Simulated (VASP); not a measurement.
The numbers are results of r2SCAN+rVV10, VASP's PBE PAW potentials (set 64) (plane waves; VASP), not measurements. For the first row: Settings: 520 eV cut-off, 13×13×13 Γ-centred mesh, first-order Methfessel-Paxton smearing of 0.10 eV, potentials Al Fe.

```json
[
 {"system": "FeAl (CsCl type)", "energy (eV/atom)": "-10.5201"},
 {"system": "Al (fcc)", "energy (eV/atom)": "-6.6778"},
 {"system": "Fe (bcc)", "energy (eV/atom)": "-14.1791"}
]
```

The references are the elements' solids at the same level; no temperature or zero-point terms are added. FeAl was run without spin polarisation, bcc Fe as a ferromagnet. A magnetic solution for FeAl was not tried; if one lies lower, the formation energy at this level is more negative.

Problem. What is the formation energy per atom of non-magnetic FeAl, relative to fcc Al and ferromagnetic bcc Fe?

Solution. The references average (1×(-6.6778) + 1×(-14.1791))/2 = -10.4284 eV, so the formation energy is -10.5201 − (-10.4284) = -0.092 eV/atom.
